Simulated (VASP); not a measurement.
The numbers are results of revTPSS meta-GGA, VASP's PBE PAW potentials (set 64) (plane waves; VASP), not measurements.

The input files of a VASP run:

**INCAR**
```
# general
SYSTEM  = Sn
PREC    = Accurate
ENCUT   = 520   # plane-wave cut-off (eV)
LREAL   = .FALSE.   # projection in real space or not
LASPH   = .TRUE.   # aspherical one-centre terms

# electronic loop
EDIFF   = 1E-7   # SCF stop (eV)
NELM    = 100
ALGO    = Normal   # blocked Davidson
LMAXMIX = 4   # l cut-off of mixed one-centre charges
LMIXTAU = .TRUE.

# smearing
ISMEAR  = -5

# functional
METAGGA = RTPSS

# ions
ISIF    = 2

# output
LWAVE   = .FALSE.
LCHARG  = .FALSE.
LORBIT  = 11
NEDOS   = 601   # DOS grid
```

**POSCAR**
```
Sn
1.0
 -2.9057835970   2.9057835970   1.5706589551
  2.9057835970  -2.9057835970   1.5706589551
  2.9057835970   2.9057835970  -1.5706589551
Sn
2
Cart
  2.9057835970   0.0000000000   0.7853294776
  0.0000000000   0.0000000000   0.0000000000
```

### KPOINTS
```
Automatic mesh
0
Gamma
15 15 15
0 0 0
```

**KPOINTS_OPT**
```
k-points along high-symmetry lines
7
Line-mode
Reciprocal
  0.000000   0.000000   0.000000 ! GAMMA
 -0.000000   0.000000   0.500000 ! X

 -0.000000   0.000000   0.500000 ! X
 -0.500000   0.500000   0.500000 ! M

 -0.500000   0.500000   0.500000 ! M
  0.000000   0.000000   0.000000 ! GAMMA

  0.000000   0.000000   0.000000 ! GAMMA
  0.324380   0.324380  -0.324380 ! Z

 -0.324380   0.675620   0.324380 ! Z_0
 -0.500000   0.500000   0.500000 ! M

 -0.000000   0.000000   0.500000 ! X
  0.250000   0.250000   0.250000 ! P

  0.250000   0.250000   0.250000 ! P
  0.000000   0.500000  -0.000000 ! N

  0.000000   0.500000  -0.000000 ! N
  0.000000   0.000000   0.000000 ! GAMMA
```

POTCAR, in this order: Sn_d (PBE.64 set). Program: vasp_std.

Unless said otherwise, spin-orbit coupling is left out, though it shifts the bands of the heavy elements here.

Problem. Estimate the energy per atom (σ→0), band gap (over mesh and band path).

Solution. 
The energy per atom (σ→0) comes out as 14.064 eV/atom and the band gap (over mesh and band path) is none (metal, semimetal or under 0.01 eV).

OSZICAR:
```
...
DAV:  14     0.281283551526E+02   -0.17888E-04   -0.37862E-05 11538   0.115E-01    0.300E-03
DAV:  15     0.281283534113E+02   -0.17412E-05   -0.33399E-06 10838   0.197E-02    0.116E-03
DAV:  16     0.281283522716E+02   -0.11397E-05   -0.79098E-07  8294   0.114E-02    0.606E-04
DAV:  17     0.281283526401E+02    0.36846E-06   -0.11244E-07  6548   0.525E-03    0.597E-04
DAV:  18     0.281283524922E+02   -0.14788E-06   -0.55510E-08  5464   0.460E-03    0.232E-04
DAV:  19     0.281283525181E+02    0.25833E-07   -0.13564E-08  5408   0.167E-03
   1 F= 0.28128353E+02 E0= 0.28128353E+02  d E =0.000000E+00
       N       E                     dE             ncg
```

The compound is Sn in the beta structure. It was relaxed first.
